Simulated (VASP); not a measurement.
CsCl (space group Fm-3m): computed properties

Level of theory: PBE GGA with D3 dispersion (Becke-Johnson damping), VASP's PBE PAW potentials (set 64) (plane waves; VASP).

```
Quantity                                                                                Value
---------------  ----------------------------------------------------------------------------
space group                                                                       Fm-3m (225)
cell             a = 6.9739 Å, b = 6.9739 Å, c = 6.9739 Å, α = 90.00°, β = 90.00°, γ = 90.00°
volume per atom                                                                42.40 Å^3/atom
density                                                                            3.30 g/cm³
```

```
CELL_PARAMETERS angstrom
      0.00000     3.48694     3.48694
      3.48694     0.00000     3.48694
      3.48694     3.48694     0.00000
ATOMIC_POSITIONS crystal
  Cs 0.00000 0.00000 0.00000
  Cl 0.50000 0.50000 0.50000
```

The structure comes from a measured CsCl entry (Fm-3m) of the Crystallography Open Database, whose conditions weren't checked. It was relaxed first. Symmetry was kept, so distortions that lower it aren't found.
